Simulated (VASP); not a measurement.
Computed with HSE06 screened hybrid, VASP's PBE PAW potentials (set 64) (plane waves; VASP).

Input for VASP

KPOINTS:
```
Automatic mesh
0
Gamma
1 1 1
0 0 0
```

**INCAR**
```
SYSTEM=C31Si32
PREC=Normal; ENCUT=400; LREAL=Auto
LASPH=.TRUE.; ISYM=0
EDIFF=1E-5; NELM=50; NELMIN=4
ALGO=Normal
ISMEAR=0; SIGMA=0.05
GGA=PE; LHFCALC=.TRUE.; AEXX=0.25
HFSCREEN=0.2; PRECFOCK=Fast
ISPIN=2; MAGMOM=63*0.0317; NUPDOWN=2
ISIF=0
LWAVE=.FALSE.; LCHARG=.FALSE.; LORBIT=10
```

POSCAR:
```
C31Si32
8.7583310
  1.0000000497   0.0000000000   0.0000000000
  0.0000000000   1.0000000497   0.0000000000
  0.0000000000   0.0000000000   1.0000000497
Si C
32 31
Cartesian
  0.4987717881   0.9986079013   0.9984406362
  0.7495176048   0.2504248494   0.9976696889
  0.7494814285   0.9977301708   0.2503489622
  0.0010073649   0.9989564820   0.9989682878
  0.2487968392   0.2486027932   0.9983868206
  0.5005784937   0.4994574674   0.9973987874
  0.7513164190   0.7512170220   0.9983888269
  0.2488096195   0.9985695382   0.2484601550
  0.4921153740   0.2423021234   0.2418021276
  0.7577960718   0.5077196981   0.2417696023
  0.5007869715   0.9977805653   0.4991320149
  0.7588066916   0.2412371502   0.5082995757
  0.7514826856   0.9983094768   0.7512885327
  0.0013274869   0.5011651051   0.9983963790
  0.2490884339   0.7508549425   0.9988231490
  0.0023870421   0.2504314433   0.2503508988
  0.2477842681   0.4994815036   0.2501640651
  0.5006016758   0.7521287966   0.2502414320
  0.0016095488   0.9982653166   0.5011874274
  0.2479161225   0.2504164149   0.4991831728
  0.4919335695   0.5078203111   0.5075359317
  0.7494205673   0.7519344838   0.4991615230
  0.2493849893   0.9989955212   0.7506187216
  0.5007616452   0.2504809111   0.7519186009
  0.7494271614   0.4992397870   0.7518814488
  0.0012506105   0.7511615546   0.2484154481
  0.0022461426   0.4992404655   0.4991556391
  0.2487164771   0.7512674019   0.5009813380
  0.0015862130   0.2483810707   0.7513095677
  0.2486551431   0.5011395724   0.7510738498
  0.4986878280   0.7512279078   0.7510193008
  0.0009445511   0.7505522337   0.7506099945
  0.6264559741   0.1255063320   0.1253877191
  0.8746243250   0.3734224689   0.1253539862
  0.8749247999   0.1251342197   0.3734593184
  0.1250792747   0.1247816451   0.1246552141
  0.3754759139   0.3764584648   0.1251095429
  0.6236153718   0.6244243795   0.1251528757
  0.8750774806   0.8750305009   0.1246644503
  0.3756996752   0.1254849556   0.3761462166
  0.8744609606   0.6242077025   0.3761554246
  0.6238917328   0.1252152533   0.6244225475
  0.8748244291   0.3761678832   0.6244586024
  0.8752057942   0.1246740938   0.8750366473
  0.1250560709   0.6251172196   0.1245035974
  0.3748818375   0.8747694794   0.1245687155
  0.1251498415   0.3749002512   0.3747170371
  0.3754703330   0.6244772437   0.3732248695
  0.6251278566   0.8748964673   0.3747152442
  0.1253232103   0.1246398863   0.6249444572
  0.3755914211   0.3734222004   0.6242402200
  0.6263240241   0.6242622568   0.6241818177
  0.8751880256   0.8745086086   0.6248981550
  0.3750380154   0.1248445738   0.8745828459
  0.6251244193   0.3748876515   0.8747721092
  0.8750650063   0.6249130651   0.8745447125
  0.1250240520   0.8748120695   0.3746200702
  0.1249363577   0.6249074313   0.6247731753
  0.3750499262   0.8750913334   0.6247268501
  0.1250628138   0.3748499738   0.8748057868
  0.3748003317   0.6251102223   0.8747420698
  0.6250045965   0.8747872180   0.8747310157
  0.1250596626   0.8748797386   0.8746305703
```

POTCAR, in this order: Si C (PBE.64 set). Program: vasp_gam. Read from the step before: WAVECAR.

The run wrote:

OSZICAR:
```
       N       E                     dE             d eps       ncg     rms          rms(c)
DAV:   1    -0.541467438576E+03   -0.54147E+03   -0.96720E+00   636   0.780E+00    0.148E+01
DAV:   2    -0.541526040144E+03   -0.58602E-01   -0.27614E-01   690   0.120E+00    0.106E+01
DAV:   3    -0.541507852103E+03    0.18188E-01   -0.16538E-02   744   0.310E-01    0.628E+00
DAV:   4    -0.541501767482E+03    0.60846E-02   -0.50807E-03   730   0.155E-01    0.361E+00
DAV:   5    -0.541499816555E+03    0.19509E-02   -0.11338E-03   737   0.742E-02    0.207E+00
DAV:   6    -0.541499163210E+03    0.65334E-03   -0.31917E-04   722   0.428E-02    0.118E+00
DAV:   7    -0.541498954090E+03    0.20912E-03   -0.10933E-04   705   0.257E-02    0.666E-01
DAV:   8    -0.541498889169E+03    0.64921E-04   -0.25272E-05   457   0.133E-02    0.386E-01
DAV:   9    -0.541498869806E+03    0.19363E-04   -0.12091E-05   410   0.986E-03    0.218E-01
DAV:  10    -0.541498864996E+03    0.48102E-05   -0.34668E-06   418   0.535E-03
   1 F= -.54149886E+03 E0= -.54149886E+03  d E =-.661272E-11  mag=     2.0000
```

OUTCAR:
```
------------------------ aborting loop because EDIFF is reached ----------------------------------------
  volume of cell :      671.84
      direct lattice vectors                 reciprocal lattice vectors
     8.758331436  0.000000000  0.000000000     0.114176999  0.000000000  0.000000000
     0.000000000  8.758331436  0.000000000     0.000000000  0.114176999  0.000000000
     0.000000000  0.000000000  8.758331436     0.000000000  0.000000000  0.114176999
  FREE ENERGIE OF THE ION-ELECTRON SYSTEM (eV)
  ---------------------------------------------------
  free  energy   TOTEN  =      -541.4988649962 eV

  energy  without entropy=     -541.4988649962  energy(sigma->0) =     -541.49886500

  exchange ACFDT corr.  =         0.00000000  see jH, gK, PRB 81, 115126

 total charge

# of ion       s       p       d       tot
------------------------------------------
    1        0.706   0.966   0.000   1.672
    2        0.705   0.975   0.000   1.680
    3        0.705   0.975   0.000   1.680
    4        0.704   0.973   0.000   1.678
    5        0.706   0.966   0.000   1.673
    6        0.705   0.975   0.000   1.680
    7        0.706   0.966   0.000   1.672
    8        0.706   0.966   0.000   1.672
    9        0.741   0.917   0.000   1.658
   10        0.741   0.917   0.000   1.658
   11        0.705   0.975   0.000   1.680
   12        0.742   0.918   0.000   1.660
   13        0.706   0.966   0.000   1.673
   14        0.706   0.966   0.000   1.672
   15        0.704   0.974   0.000   1.678
   16        0.705   0.975   0.000   1.680
   17        0.705   0.975   0.000   1.680
   18        0.705   0.975   0.000   1.680
   19        0.706   0.966   0.000   1.673
   20        0.705   0.975   0.000   1.680
   21        0.741   0.917   0.000   1.658
   22        0.705   0.975   0.000   1.680
   23        0.704   0.974   0.000   1.678
   24        0.705   0.975   0.000   1.680
   25        0.705   0.975   0.000   1.680
   26        0.706   0.966   0.000   1.672
   27        0.705   0.975   0.000   1.680
   28        0.706   0.966   0.000   1.672
   29        0.706   0.966   0.000   1.673
   30        0.706   0.966   0.000   1.672
   31        0.706   0.966   0.000   1.672
   32        0.704   0.974   0.000   1.678
   33        0.844   1.689   0.000   2.533
   34        0.844   1.689   0.000   2.533
   35        0.844   1.690   0.000   2.534
   36        0.839   1.711   0.000   2.550
   37        0.844   1.690   0.000   2.534
   38        0.844   1.690   0.000   2.534
   39        0.839   1.711   0.000   2.550
   40        0.844   1.689   0.000   2.533
   41        0.844   1.689   0.000   2.533
   42        0.844   1.690   0.000   2.534
   43        0.844   1.690   0.000   2.534
   44        0.839   1.711   0.000   2.550
   45        0.839   1.711   0.000   2.550
   46        0.839   1.711   0.000   2.550
   47        0.834   1.729   0.000   2.563
   48        0.844   1.690   0.000   2.534
   49        0.834   1.730   0.000   2.563
   50        0.839   1.711   0.000   2.550
   51        0.844   1.689   0.000   2.533
   52        0.844   1.689   0.000   2.533
   53        0.839   1.711   0.000   2.549
   54        0.839   1.711   0.000   2.550
   55        0.834   1.730   0.000   2.563
   56        0.839   1.711   0.000   2.550
   57        0.844   1.698   0.000   2.542
   58        0.839   1.711   0.000   2.550
   59        0.839   1.711   0.000   2.550
   60        0.844   1.698   0.000   2.543
   61        0.839   1.711   0.000   2.550
   62        0.844   1.698   0.000   2.542
   63        0.835   1.723   0.000   2.558
--------------------------------------------------
tot         48.783  83.664   0.000 132.447

 magnetization (x)

# of ion       s       p       d       tot
------------------------------------------
    1        0.000   0.007   0.000   0.007
    2        0.000   0.008   0.000   0.008
    3        0.000   0.008   0.000   0.008
    4       -0.000   0.007   0.000   0.007
    5        0.000   0.007   0.000   0.007
    6        0.000   0.008   0.000   0.008
    7        0.000   0.007   0.000   0.007
    8        0.000   0.007   0.000   0.007
    9        0.000   0.006   0.000   0.006
   10        0.000   0.006   0.000   0.006
   11        0.000   0.008   0.000   0.008
   12        0.000   0.006   0.000   0.006
   13        0.000   0.007   0.000   0.007
   14        0.000   0.007   0.000   0.007
   15       -0.000   0.007   0.000   0.007
   16        0.000   0.008   0.000   0.008
   17        0.000   0.008   0.000   0.008
   18        0.000   0.008   0.000   0.008
   19        0.000   0.007   0.000   0.007
   20        0.000   0.008   0.000   0.008
   21        0.000   0.006   0.000   0.006
   22        0.000   0.008   0.000   0.008
...
```
(Selected blocks of OUTCAR.)

**OUTCAR**
```
 val. band max:        9.0498542553   @ k =   0.0000   0.0000   0.0000

 cond. band min:       9.6907672405   @ k =   0.0000   0.0000   0.0000


 Fermi energy:         9.2850943308

 spin component 1

 k-point     1 :       0.0000    0.0000    0.0000
  band No.  band energies     occupation
      1      -9.6344      1.00000
      2      -7.9836      1.00000
      3      -7.9834      1.00000
      4      -7.9728      1.00000
      5      -7.9685      1.00000
      6      -7.9679      1.00000
      7      -7.7114      1.00000
      8      -6.4904      1.00000
      9      -6.4896      1.00000
     10      -6.4828      1.00000
     11      -6.4777      1.00000
     12      -6.4773      1.00000
     13      -6.4285      1.00000
     14      -6.4278      1.00000
     15      -6.4255      1.00000
     16      -6.4129      1.00000
     17      -6.4126      1.00000
     18      -6.4125      1.00000
     19      -6.0559      1.00000
     20      -5.8646      1.00000
     21      -5.8644      1.00000
     22      -5.8632      1.00000
     23      -5.3004      1.00000
     24      -4.3721      1.00000
     25      -4.3720      1.00000
     26      -4.2072      1.00000
     27      -4.1098      1.00000
     28      -4.1095      1.00000
     29      -4.1086      1.00000
     30      -4.1082      1.00000
     31      -4.1071      1.00000
     32      -2.1665      1.00000
     33      -2.0369      1.00000
     34      -2.0365      1.00000
     35      -2.0358      1.00000
     36      -1.2211      1.00000
     37      -1.2209      1.00000
     38      -1.2207      1.00000
     39      -0.6080      1.00000
     40      -0.4400      1.00000
     41      -0.4398      1.00000
     42      -0.4392      1.00000
     43      -0.3791      1.00000
     44      -0.3783      1.00000
     45      -0.3779      1.00000
     46       0.6358      1.00000
     47       0.6363      1.00000
     48       0.6366      1.00000
     49       0.6499      1.00000
...
```

The supercell is sampled at Γ alone, which is coarse: total energies, pressure and levels can be off, energies of defects by several tenths of an eV.

The cell is a supercell with a defect, built from SiC (zinc blende): vac_C, a neutral carbon vacancy. NUPDOWN=2 holds it in a triplet, which isn't its ground state (a singlet). The moment is spread almost evenly over the silicon atoms instead of gathering on the vacancy's four neighbours, so the energy and levels aren't those of a spin localized at the vacancy. The cell's shape comes from a PBE relaxation.
